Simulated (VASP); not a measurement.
# ZnPd3 (Pm-3m) in VASP: single point with r2SCAN

Aim: the single point of ZnPd3 with r2SCAN.

Program: VASP 6.6.1. These are calculated values, not measurements. Logs are shortened: lines on timing, memory, paths and dates and some standing lists are left out, and cuts for length are marked.

### Step 1. The cell of the first run

It takes space group Pm-3m (No. 221, cubic). The conventional cell has a = 3.845 Å, b = 3.845 Å, c = 3.845 Å, α = 90.00°, β = 90.00°, γ = 90.00°. Within 3.6 Å of Pd (site symmetry 4/mmm) lie 8 Pd at 2.72 Å and 4 Zn at 2.72 Å. Zn (site symmetry m-3m) has 12 Pd at 2.72 Å within 3.6 Å.

### Step 2. Single point, r2SCAN

File POSCAR:

```
ZnPd3
1.0
    3.8446810000      0.0000000000      0.0000000000
    0.0000000000      3.8446810000      0.0000000000
    0.0000000000      0.0000000000      3.8446810000
Pd Zn
3 1
Direct
    0.0000000000      0.5000000000      0.5000000000
    0.5000000000      0.0000000000      0.5000000000
    0.5000000000      0.5000000000      0.0000000000
    0.0000000000      0.0000000000      0.0000000000
```

File INCAR.step1:

```
SYSTEM = ZnPd3
  PREC = Accurate
  ENCUT = 550
  ISMEAR = -1
  SIGMA = 0.0217
  LREAL = .False.
  LASPH = .True.
  NELM = 120
  NBANDS = 29
  GGA = PE
  ALGO = Normal
  EDIFF = 1E-5
  LWAVE = .True.
  LCHARG = .False.
  GGA_COMPAT = .False.
```

File INCAR.step2:

```
SYSTEM = ZnPd3
  PREC = Accurate
  ENCUT = 550
  EDIFF = 1E-6
  ISMEAR = -1
  SIGMA = 0.0217
  LREAL = .False.
  LASPH = .True.
  NELM = 120
  ALGO = Normal
  ISIF = 2
  LWAVE = .False.
  LCHARG = .False.
  METAGGA = R2SCAN
  LMIXTAU = .True.
  NBANDS = 29
  ISTART = 1
  GGA_COMPAT = .False.
```

File KPOINTS:

```
regular mesh
0
Gamma
  9 9 9
  0 0 0
```

Potentials or basis: VASP PAW PBE potentials, release 64 (Pd, Zn).

Launch:

```sh
$ cat potpaw_PBE.64/Pd/POTCAR potpaw_PBE.64/Zn/POTCAR > POTCAR
$ cp INCAR.step1 INCAR
$ mpirun -np 1 vasp_std > vasp.out
$ cp INCAR.step2 INCAR
$ mpirun -np 1 vasp_std > vasp.out
```

OUTCAR:

```text
SYSTEM = ZnPd3
   PREC = Accurate
   ENCUT = 550
   EDIFF = 1E-6
   ISMEAR = -1
   LREAL = .False.
   LASPH = .True.
   NELM = 120
   ISIF = 2
   METAGGA = R2SCAN
   ISTART = 1

 ion  position               nearest neighbor table
   1  0.000  0.500  0.500-   2 2.72   3 2.72   4 2.72   3 2.72   4 2.72   2 2.72   4 2.72   4 2.72
                             2 2.72   3 2.72   3 2.72   2 2.72
   2  0.500  0.000  0.500-   1 2.72   3 2.72   4 2.72   3 2.72   4 2.72   1 2.72   3 2.72   3 2.72
                             1 2.72   4 2.72   4 2.72   1 2.72
   3  0.500  0.500  0.000-   1 2.72   2 2.72   4 2.72   1 2.72   2 2.72   2 2.72   4 2.72   2 2.72
                             1 2.72   4 2.72   1 2.72   4 2.72
   4  0.000  0.000  0.000-   1 2.72   2 2.72   3 2.72   1 2.72   2 2.72   1 2.72   3 2.72   1 2.72
                             2 2.72   3 2.72   2 2.72   3 2.72

  LATTYP: Found a simple cubic cell.
 ALAT       =     3.8446810000

  Lattice vectors:

 A1 = (   3.8446810000,   0.0000000000,   0.0000000000)
 A2 = (   0.0000000000,   3.8446810000,   0.0000000000)
 A3 = (   0.0000000000,   0.0000000000,   3.8446810000)

Analysis of symmetry for initial positions (statically):
=====================================================================
 Subroutine PRICEL returns:
 Original cell was already a primitive cell.

 Routine SETGRP: Setting up the symmetry group for a
 simple cubic supercell.

 Subroutine GETGRP returns: Found 48 space group operations
 (whereof 48 operations were pure point group operations)
 out of a pool of 48 trial point group operations.

The static configuration has the point symmetry O_h .

Analysis of symmetry for dynamics (positions and initial velocities):
=====================================================================
 Subroutine PRICEL returns:
 Original cell was already a primitive cell.

 Routine SETGRP: Setting up the symmetry group for a
 simple cubic supercell.

 Subroutine GETGRP returns: Found 48 space group operations
 (whereof 48 operations were pure point group operations)
 out of a pool of 48 trial point group operations.

The dynamic configuration has the point symmetry O_h .

 Subroutine INISYM returns: Found 48 space group operations
 (whereof 48 operations are pure point group operations),
 and found     1 'primitive' translations

----------------------------------------------------------------------------------------

                                     Primitive cell

  volume of cell :      56.8304

  direct lattice vectors                    reciprocal lattice vectors
     3.844681000  0.000000000  0.000000000     0.260099603  0.000000000  0.000000000
     0.000000000  3.844681000  0.000000000     0.000000000  0.260099603  0.000000000
     0.000000000  0.000000000  3.844681000     0.000000000  0.000000000  0.260099603

  length of vectors
     3.844681000  3.844681000  3.844681000     0.260099603  0.260099603  0.260099603

  position of ions in fractional coordinates (direct lattice)
     0.000000000  0.500000000  0.500000000
     0.500000000  0.000000000  0.500000000
     0.500000000  0.500000000  0.000000000
     0.000000000  0.000000000  0.000000000

  ion indices of the primitive-cell ions
   primitive index   ion index
                 1           1
                 2           2
                 3           3
                 4           4

----------------------------------------------------------------------------------------

 KPOINTS: regular mesh

Automatic generation of k-mesh.
 Grid dimensions read from file:
 generate k-points for:    9    9    9

 Generating k-lattice:

  Cartesian coordinates                     Fractional coordinates (reciprocal lattice)
     0.028899956  0.000000000  0.000000000     0.111111111  0.000000000  0.000000000
     0.000000000  0.028899956  0.000000000     0.000000000  0.111111111  0.000000000
     0.000000000  0.000000000  0.028899956     0.000000000  0.000000000  0.111111111

  Length of vectors
     0.028899956  0.028899956  0.028899956

  Shift w.r.t. Gamma in fractional coordinates (k-lattice)
     0.000000000  0.000000000  0.000000000

 Subroutine IBZKPT returns following result:
 ===========================================

 Found     35 irreducible k-points:

 Following reciprocal coordinates:
            Coordinates               Weight
  0.000000  0.000000  0.000000      1.000000
  0.111111  0.000000  0.000000      6.000000
  0.222222  0.000000  0.000000      6.000000
  0.333333  0.000000  0.000000      6.000000
  0.444444  0.000000  0.000000      6.000000
  0.111111  0.111111  0.000000     12.000000
[... 16 lines left out ...]
  0.333333  0.333333  0.111111     24.000000
  0.444444  0.333333  0.111111     48.000000
 [... further k-points ...]
   k-points           NKPTS =     35   k-points in BZ     NKDIM =     35   number of bands    NBANDS=     29
   number of dos      NEDOS =    301   number of ions     NIONS =      4
   total plane-waves  NPLWV =  27000
   dimension x,y,z NGX =    30 NGY =   30 NGZ =   30
   dimension x,y,z NGXF=    60 NGYF=   60 NGZF=   60
   ions per type =               3   1
   NGX,Y,Z   is equivalent  to a cutoff of  12.97, 12.97, 12.97 a.u.
   NGXF,Y,Z  is equivalent  to a cutoff of  25.94, 25.94, 25.94 a.u.
 SYSTEM =  ZnPd3
   PREC   = accura    normal or accurate (medium, high low for compatibility)
   ISTART =      1    job   : 0-new  1-cont  2-samecut
   ICHARG =      0    charge: 1-file 2-atom 10-const
   ISPIN  =      1    spin polarized calculation?
   LNONCOLLINEAR =      F non collinear calculations
   LSORBIT =      F    spin-orbit coupling
   LASPH  =      T    aspherical Exc in radial PAW
   ENCUT  =  550.0 eV  40.42 Ry    6.36 a.u.   7.35  7.35  7.35*2*pi/ulx,y,z
   NELM   =    120;   NELMIN=  2; NELMDL=  0     # of ELM steps
   EDIFF  = 0.1E-05   stopping-criterion for ELM
   LREAL  =      F    real-space projection
   EDIFFG = 0.1E-04   stopping-criterion for IOM
   NSW    =      0    number of steps for IOM
   IBRION =     -1    ionic relax: 0-MD 1-quasi-New 2-CG
   NFREE  =      0    steps in history (QN), initial steepest desc. (CG)
   ISIF   =      2    stress and relaxation
   ISYM   =      2    0-nonsym 1-usesym 2-fastsym
   POTIM  = 0.5000    time-step for ionic-motion
   TEBEG  =    0.0;   TEEND  =   0.0 temperature during run
   PSTRESS=    0.0 pullay stress
   NELECT =      42.0000    total number of electrons
   NUPDOWN=      -1.0000    fix difference up-down
   EMIN   =  10.00;   EMAX   =-10.00  energy-range for DOS
   EFERMI =   0.00;   METHOD = LEGACY
   ISMEAR =    -1;   SIGMA  =   0.02  broadening in eV -4-tet -1-fermi 0-gaus
   EFERMI_NEDOS =   21; number of points for ismear=-14 and -15
   IALGO  =     38    algorithm
   IMIX   =      4    mixing-type and parameters
     AMIX     =   0.40;   BMIX     =  1.00
     AMIX_MAG =   1.60;   BMIX_MAG =  1.00
  volume/ion in A,a.u.               =      14.21        95.88
  Fermi-wavevector in a.u.,A,eV,Ry     =   1.480122  2.797026 29.807129  2.190762
  Thomas-Fermi vector in A             =   2.594196
   LORBIT       =      0    0 simple, 1 ext, 2 COOP (PROOUT), +10 PAW based schemes
   METAGGA = R2SCAN    functional components
   LHFCALC =     F    Hartree Fock is set to
   AEXX    =    0.0000 exact exchange contribution
   IVDW    =     0    specifies the selected vdW correction
   LEPSILON=     F    determine dielectric tensor
   LRPA    =     F    only Hartree local field effects (RPA)
 non-spin polarized calculation
  energy-cutoff  :      550.00
  volume of cell :       56.83
 maximum number of plane-waves:      1743
 NGX is ok and might be reduce to    30
   NGX = 15   NGY = 15   NGZ = 15

 number of electron      41.9999979 magnetization

 Free energy of the ion-electron system (eV)
  ---------------------------------------------------
  ext. energy  EPLUGINS =         0.00000000
  ---------------------------------------------------
  free energy    TOTEN  =       -79.00945088 eV

  energy without entropy =      -79.00398664  energy(sigma->0) =      -79.00671876

 E-fermi :   8.4173     XC(G=0): -14.0490

 val. band max:        8.3875867214   @ k =   0.3333   0.2222   0.2222
 cond. band min:       8.4185682662   @ k =   0.2222   0.2222   0.1111
 fundamental gap:      0.0309815448
 Fermi energy:         8.4173217707

 k-point     1 :       0.0000    0.0000    0.0000
  band No.  band energies     occupation
      1      -0.1276      2.00000
      2       0.9471      2.00000
      3       0.9471      2.00000
      4       1.1069      2.00000
      5       1.1069      2.00000
      6       1.1069      2.00000
[... 21 lines left out ...]
     28      20.3416      0.00000
     29      20.3416      0.00000

 k-point     2 :       0.1111    0.0000    0.0000
  band No.  band energies     occupation
      1       0.0215      2.00000
      2       0.9767      2.00000
      3       0.9843      2.00000
      4       1.1207      2.00000
      5       1.1339      2.00000
      6       1.1339      2.00000
[... 21 lines left out ...]
     28      20.3123      0.00000
     29      20.3131      0.00000

 k-point     3 :       0.2222    0.0000    0.0000
  band No.  band energies     occupation
      1       0.4491      2.00000
      2       1.0504      2.00000
      3       1.0915      2.00000
      4       1.1562      2.00000
      5       1.2056      2.00000
      6       1.2056      2.00000
[... 21 lines left out ...]
     28      19.7464      0.00000
     29      19.7464      0.00000

 k-point     4 :       0.3333    0.0000    0.0000
  band No.  band energies     occupation
      1       0.9849      2.00000
      2       1.1319      2.00000
      3       1.1974      2.00000
      4       1.2935      2.00000
      5       1.2935      2.00000
      6       1.3656      2.00000
[... 597 lines left out ...]
     28      20.9180      0.00000
     29      21.3743      0.00000

 k-point    23 :       0.3333    0.3333    0.1111
  band No.  band energies     occupation
      1       1.2053      2.00000
      2       1.2501      2.00000
      3       1.2655      2.00000
      4       1.3301      2.00000
      5       1.4098      2.00000
      6       2.2715      2.00000
[... 21 lines left out ...]
     28      19.4131      0.00000
     29      22.1182      0.00000

 k-point    24 :       0.4444    0.3333    0.1111
  band No.  band energies     occupation
      1       1.2179      2.00000
      2       1.2696      2.00000
      3       1.3080      2.00000
      4       1.3334      2.00000
      5       1.4587      2.00000
      6       2.6167      2.00000
[... 21 lines left out ...]
     28      19.8363      0.00000
     29      21.1229      0.00000

 [... further k-points ...]

------------------------ aborting loop because EDIFF is reached ----------------------------------------

  FORCE on cell =-STRESS in cart. coord.  units (eV):
  Direction    XX          YY          ZZ          XY          YZ          ZX
  --------------------------------------------------------------------------------------
  -------------------------------------------------------------------------------------
  Total        1.6681148      1.6681148      1.6681148      0.0000000      0.0000000     -0.0000000
  in kB       47.0279010     47.0279010     47.0279010      0.0000000      0.0000000     -0.0000000
  external PRESSURE =      47.0279010 kB  Pullay stress =       0.0000000 kB

 VOLUME and BASIS-vectors are now :
 -----------------------------------------------------------------------------
  energy-cutoff  :      550.00
  volume of cell :       56.83
      direct lattice vectors                 reciprocal lattice vectors
     3.844681000  0.000000000  0.000000000     0.260099603  0.000000000  0.000000000
     0.000000000  3.844681000  0.000000000     0.000000000  0.260099603  0.000000000
     0.000000000  0.000000000  3.844681000     0.000000000  0.000000000  0.260099603

 POSITION                                       TOTAL-FORCE (eV/Angst)
 -----------------------------------------------------------------------------------
      0.00000      1.92234      1.92234         0.000000      0.000000      0.000000
      1.92234      0.00000      1.92234         0.000000      0.000000      0.000000
      1.92234      1.92234      0.00000         0.000000      0.000000      0.000000
      0.00000      0.00000      0.00000         0.000000      0.000000      0.000000
 -----------------------------------------------------------------------------------
    total drift:                                0.000000      0.000000     -0.000000

  FREE ENERGIE OF THE ION-ELECTRON SYSTEM (eV)
  ---------------------------------------------------
  free  energy   TOTEN  =       -79.0094508781 eV

  energy  without entropy=      -79.0039866388  energy(sigma->0) =      -79.00671876
```

Run time: 3.7 min. Hardware: 1 thread of Intel Xeon 8481C, shared host; peak memory 0.21 GiB.

What came out:

| Property | Result |
| --- | --- |
| Free energy | -79.0095 eV |
| Pressure | 4.7 GPa |
| Band gap on the k mesh | zero (bands 21 and 22 overlap by 0.68 eV) |

Caveat: the cell stands under pressure; the PAW data sets were made with another functional, which shifts forces and pressure a little.

The gap in the log of VASP goes by the Fermi energy; the results here count the filled bands.